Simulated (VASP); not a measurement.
All values below come from PBE GGA with D4 dispersion, VASP's PBE PAW potentials (set 64) (plane waves; VASP).

VASP input:

File KPOINTS:
```
K-points
0
Gamma
 17 17 9
0 0 0
```

INCAR:
```
GGA=PE   # PBE
LREAL=.FALSE.   # projection in real space or not
IBRION=2   # conjugate gradients
NELM=100   # most electronic steps
ISIF=3
ALGO=Normal   # blocked Davidson
ENCUT=520   # plane-wave cut-off (eV)
LASPH=.TRUE.   # aspherical one-centre terms
EDIFFG=-0.01
SYSTEM=Be
NSW=60   # most ionic steps
EDIFF=1E-6   # SCF stop (eV)
ISMEAR=1   # Methfessel-Paxton
LCHARG=.FALSE.
LWAVE=.FALSE.
PREC=Accurate
IVDW=13   # D4
SIGMA=0.1
```

### POSCAR
```
Be
1
    1.1261957892    -1.9506281601     0.0000000000
    1.1261957892     1.9506281601    -0.0000000000
    0.0000000000     0.0000000000     3.5377665831
Be
2
Direct
  0.3333330000   0.6666670000   0.2500000000
  0.6666670000   0.3333330000   0.7500000000
```

POTCAR, in this order: Be (PBE.64 set). Program: vasp_std.

What VASP printed:

### OSZICAR
```
       N       E                     dE             d eps       ncg     rms          rms(c)
DAV:   1    -0.297528827990E+01   -0.29753E+01   -0.17393E+03  1980   0.542E+02
DAV:   2    -0.757059663823E+01   -0.45953E+01   -0.44967E+01  3126   0.630E+01
DAV:   3    -0.759493191418E+01   -0.24335E-01   -0.24335E-01  2496   0.428E+00
DAV:   4    -0.759495642458E+01   -0.24510E-04   -0.24510E-04  3018   0.135E-01
DAV:   5    -0.759495643271E+01   -0.81317E-08   -0.89760E-08  2490   0.135E-03    0.124E+00
DAV:   6    -0.754627224119E+01    0.48684E-01   -0.67070E-03  2286   0.123E+00    0.759E-01
DAV:   7    -0.752712554863E+01    0.19147E-01   -0.72825E-03  2274   0.127E+00    0.289E-02
DAV:   8    -0.752710306601E+01    0.22483E-04   -0.14050E-05  2904   0.454E-02    0.989E-03
DAV:   9    -0.752710184668E+01    0.12193E-05   -0.29094E-06  2568   0.213E-02    0.977E-04
DAV:  10    -0.752710171226E+01    0.13443E-06   -0.43098E-09  1734   0.727E-04
   1 F= -.77579312E+01 E0= -.77580034E+01  d E =-.775793E+01
```

OUTCAR:
```
------------------------ aborting loop because EDIFF is reached ----------------------------------------
  Edisp (eV):   -0.23083
  FORCE on cell =-STRESS in cart. coord.  units (eV):
  Direction    XX          YY          ZZ          XY          YZ          ZX
  --------------------------------------------------------------------------------------
  Total       0.01629     0.01629     0.00191     0.00000    -0.00000     0.00000
  in kB       1.67940     1.67940     0.19675     0.00000    -0.00000     0.00000
  external pressure =        1.19 kB  Pullay stress =        0.00 kB
  volume of cell :       15.54
      direct lattice vectors                 reciprocal lattice vectors
     1.126195789 -1.950628160  0.000000000     0.443972535 -0.256327685  0.000000000
     1.126195789  1.950628160  0.000000000     0.443972535  0.256327685  0.000000000
     0.000000000  0.000000000  3.537766583     0.000000000  0.000000000  0.282664211
 POSITION                                       TOTAL-FORCE (eV/Angst)
 -----------------------------------------------------------------------------------
      1.12620      0.65021      0.88444         0.000000      0.000000      0.000000
      1.12620     -0.65021      2.65332        -0.000000     -0.000000      0.000000
 -----------------------------------------------------------------------------------
    total drift:                                0.000000     -0.000003      0.000005
  FREE ENERGIE OF THE ION-ELECTRON SYSTEM (eV)
  ---------------------------------------------------
  free  energy   TOTEN  =        -7.7579311841 eV

  energy  without entropy=       -7.7581479489  energy(sigma->0) =       -7.75800344

 reached required accuracy - stopping structural energy minimisation
```
(Selected blocks of OUTCAR.)

File OUTCAR:
```
 val. band max:        7.0522757009   @ k =   0.2941   0.2941   0.0000

 cond. band min:       7.1339972635   @ k =   0.2941   0.2353   0.0000


 Fermi energy:         7.0825118382

 k-point     1 :       0.0000    0.0000    0.0000
  band No.  band energies     occupation
      1      -4.2794      2.00000
      2       2.6875      2.00000
      3       8.3804     -0.00000
      4      23.3282      0.00000
      5      23.3282      0.00000
      6      26.2237      0.00000

 k-point     2 :       0.0588    0.0000    0.0000
  band No.  band energies     occupation
      1      -4.1794      2.00000
      2       2.8192      2.00000
      3       8.4083     -0.00000
      4      22.4950      0.00000
      5      22.7013      0.00000
      6      26.2380      0.00000

 k-point     3 :       0.1176   -0.0000    0.0000
  band No.  band energies     occupation
      1      -3.8793      2.00000
      2       3.2139      2.00000
      3       8.4839     -0.00000
      4      20.5093      0.00000
      5      21.4833      0.00000
      6      26.1841      0.00000

 k-point     4 :       0.1765   -0.0000    0.0000
  band No.  band energies     occupation
      1      -3.3787      2.00000
      2       3.8702      2.00000
      3       8.5731     -0.00000
      4      18.1342      0.00000
      5      20.2227      0.00000
      6      25.8054      0.00000

 k-point     5 :       0.2353   -0.0000    0.0000
  band No.  band energies     occupation
      1      -2.6777      2.00000
      2       4.7848      2.00000
      3       8.5734     -0.00000
      4      15.8851      0.00000
      5      19.0892      0.00000
      6      23.8990      0.00000

 k-point     6 :       0.2941    0.0000    0.0000
  band No.  band energies     occupation
      1      -1.7787      2.00000
      2       5.9517      2.00000
      3       8.2311     -0.00000
      4      14.2086      0.00000
      5      18.1463      0.00000
      6      21.2897      0.00000
...
```

The compound is Be in the hcp structure. It was relaxed first. The start is the result of an earlier pass.
